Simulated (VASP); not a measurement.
Calculation: modified Becke-Johnson potential (mBJ), VASP's PBE PAW potentials (set 64) (plane waves; VASP).

VASP input:

KPOINTS:
```
Automatic mesh
0
Gamma
4 4 4
0 0 0
```

**INCAR**
```
! general
SYSTEM  = Sn3Ge5
PREC    = Accurate
ENCUT   = 400   ! plane-wave cut-off (eV)
LREAL   = .FALSE.   ! projection in real space or not
LASPH   = .TRUE.

! electronic loop
EDIFF   = 1E-6   ! SCF stop (eV)
NELM    = 200
ALGO    = Normal   ! blocked Davidson
LMAXMIX = 4   ! l cut-off of mixed one-centre charges
LMIXTAU = .TRUE.

! smearing
ISMEAR  = 0   ! Gaussian
SIGMA   = 0.05

! functional
METAGGA = MBJ

! ions
ISIF    = 0

! output
LWAVE   = .FALSE.
LCHARG  = .FALSE.
```

**POSCAR**
```
Sn3Ge5
1
    6.0938161043    -0.0081359523     0.0000000000
   -0.0081359523     6.0938161043     0.0000000000
    0.0000000000     0.0000000000     6.1279633770
Sn Ge
3 5
Direct
  0.9921338575   0.9921338575   0.9914421039
  0.2500000000   0.2500000000   0.2676347590
  0.5078661425   0.5078661425   0.9914421039
  0.7500000000   0.7500000000   0.2678012494
  0.5081720931   0.9918279069   0.5073538433
  0.7500000000   0.2500000000   0.7334860486
  0.9918279069   0.5081720931   0.5073538433
  0.2500000000   0.7500000000   0.7334860486
```

POTCAR, in this order: Sn_d Ge_d (PBE.64 set). Program: vasp_std. Read from the step before: WAVECAR.

The resulting files:

File OSZICAR:
```
       N       E                     dE             d eps       ncg     rms          rms(c)
DAV:   1     0.142819994457E+04    0.14282E+04   -0.98529E+00  3322   0.212E+01    0.292E+00
DAV:   2     0.142796265983E+04   -0.23728E+00   -0.44083E+00  2823   0.106E+01    0.269E+00
DAV:   3     0.142887497030E+04    0.91231E+00   -0.32269E-01  3329   0.331E+00    0.204E+00
DAV:   4     0.143130824819E+04    0.24333E+01   -0.15045E+00  3059   0.624E+00    0.713E-01
DAV:   5     0.143133960287E+04    0.31355E-01   -0.45022E-01  3056   0.391E+00    0.446E-01
DAV:   6     0.143157527742E+04    0.23567E+00   -0.89555E-02  3086   0.142E+00    0.187E-01
DAV:   7     0.143172811639E+04    0.15284E+00   -0.11277E-02  3218   0.798E-01    0.102E-01
DAV:   8     0.143181755121E+04    0.89435E-01   -0.44443E-03  3048   0.410E-01    0.681E-02
DAV:   9     0.143184906578E+04    0.31515E-01   -0.13197E-03  3066   0.330E-01    0.399E-02
DAV:  10     0.143187493088E+04    0.25865E-01   -0.64471E-04  3068   0.161E-01    0.209E-02
DAV:  11     0.143189199220E+04    0.17061E-01   -0.19130E-04  3214   0.909E-02    0.104E-02
DAV:  12     0.143189754862E+04    0.55564E-02   -0.63522E-05  3172   0.424E-02    0.775E-03
DAV:  13     0.143190023348E+04    0.26849E-02   -0.99396E-06  2328   0.250E-02    0.368E-03
DAV:  14     0.143190208308E+04    0.18496E-02   -0.66492E-06  2091   0.189E-02    0.152E-03
DAV:  15     0.143190181085E+04   -0.27224E-03   -0.16086E-06  2142   0.105E-02    0.126E-03
DAV:  16     0.143190196095E+04    0.15011E-03   -0.55083E-07  1611   0.731E-03    0.814E-04
DAV:  17     0.143190186648E+04   -0.94473E-04   -0.25494E-07  1551   0.599E-03    0.746E-04
DAV:  18     0.143190152532E+04   -0.34116E-03   -0.13163E-07  1548   0.413E-03    0.510E-04
DAV:  19     0.143190109734E+04   -0.42798E-03   -0.14652E-07  1542   0.319E-03    0.233E-04
DAV:  20     0.143190099236E+04   -0.10498E-03   -0.12307E-07  1536   0.296E-03    0.240E-04
DAV:  21     0.143190090919E+04   -0.83169E-04   -0.39960E-08  1542   0.154E-03    0.199E-04
DAV:  22     0.143190085544E+04   -0.53757E-04   -0.22623E-08  1542   0.121E-03    0.184E-04
DAV:  23     0.143190085567E+04    0.23461E-06   -0.13590E-08  1542   0.743E-04
   1 F= 0.14319009E+04 E0= 0.14319014E+04  d E =-.115520E-02
```

File OUTCAR:
```
------------------------ aborting loop because EDIFF is reached ----------------------------------------
  volume of cell :      227.56
      direct lattice vectors                 reciprocal lattice vectors
     6.093816104 -0.008135952  0.000000000     0.164101076  0.000219094  0.000000000
    -0.008135952  6.093816104  0.000000000     0.000219094  0.164101076  0.000000000
     0.000000000  0.000000000  6.127963377     0.000000000  0.000000000  0.163186354
 POSITION                                       TOTAL-FORCE (eV/Angst)
 -----------------------------------------------------------------------------------
      6.03781      6.03781      6.07552         0.245305      0.245305      0.230429
      1.52142      1.52142      1.64006        -0.000000     -0.000000     -0.477619
      3.09071      3.09071      6.07552        -0.245305     -0.245305      0.230429
      4.56426      4.56426      1.64108         0.000000      0.000000     -0.496232
      3.08864      6.03988      3.10905        -0.270443      0.270443     -0.275002
      4.56833      1.51735      4.49478         0.000000      0.000000      0.531499
      6.03988      3.08864      3.10905         0.270443     -0.270443     -0.275002
      1.51735      4.56833      4.49478         0.000000      0.000000      0.531499
 -----------------------------------------------------------------------------------
    total drift:                               -0.000000     -0.000000      0.025997
  FREE ENERGIE OF THE ION-ELECTRON SYSTEM (eV)
  ---------------------------------------------------
  free  energy   TOTEN  =      1431.9008556697 eV

  energy  without entropy=     1431.9020108653  energy(sigma->0) =     1431.90143327

     CMBJ =    1.0000

     CMBJA=   -0.0120

     CMBJB=    1.0230

     CMBJE=    0.5000

    CMBJ =    1.2029
```
(Selected blocks of OUTCAR.)

File OUTCAR:
```
 val. band max:        4.6566760863   @ k =  -0.2500   0.2500   0.0000

 cond. band min:       4.7934403794   @ k =   0.0000   0.0000   0.0000


 Fermi energy:         4.7888806444

 k-point     1 :       0.0000    0.0000    0.0000
  band No.  band energies     occupation
      1     -20.3853      2.00000
      2     -20.3660      2.00000
      3     -20.3642      2.00000
      4     -20.3550      2.00000
      5     -20.3428      2.00000
      6     -20.3374      2.00000
      7     -20.2984      2.00000
      8     -20.2919      2.00000
      9     -20.2916      2.00000
     10     -20.2841      2.00000
     11     -20.2214      2.00000
     12     -20.2211      2.00000
     13     -20.2049      2.00000
     14     -20.2023      2.00000
     15     -20.1947      2.00000
     16     -20.1919      2.00000
     17     -20.1852      2.00000
     18     -20.1839      2.00000
     19     -20.1752      2.00000
     20     -20.1688      2.00000
     21     -20.1625      2.00000
     22     -20.1605      2.00000
     23     -20.1571      2.00000
     24     -20.1508      2.00000
     25     -20.1356      2.00000
     26     -17.2474      2.00000
     27     -17.1855      2.00000
     28     -17.1005      2.00000
     29     -17.0893      2.00000
     30     -17.0753      2.00000
     31     -17.0518      2.00000
     32     -17.0396      2.00000
     33     -17.0293      2.00000
     34     -17.0274      2.00000
     35     -16.9947      2.00000
     36     -16.9490      2.00000
     37     -16.9001      2.00000
     38     -16.8939      2.00000
     39     -16.8754      2.00000
     40     -16.8239      2.00000
     41      -6.6165      2.00000
     42      -3.6890      2.00000
     43      -3.6056      2.00000
     44      -3.6039      2.00000
     45      -3.0662      2.00000
     46      -2.6965      2.00000
     47      -2.4541      2.00000
     48       2.0431      2.00000
     49       2.1520      2.00000
     50       2.1629      2.00000
     51       2.2344      2.00000
...
```

mBJ is a potential without an energy functional, so only the levels count. Unless said otherwise, spin-orbit coupling is left out, though it shifts the bands of the heavy elements here.

The cell is a hypothetical ordered model of a Ge–Sn alloy on the diamond lattice, and its shape comes from a PBE relaxation. On this 4×4×4 mesh it is a metal: the printed "val. band max" and "cond. band min" don't mark a real gap.
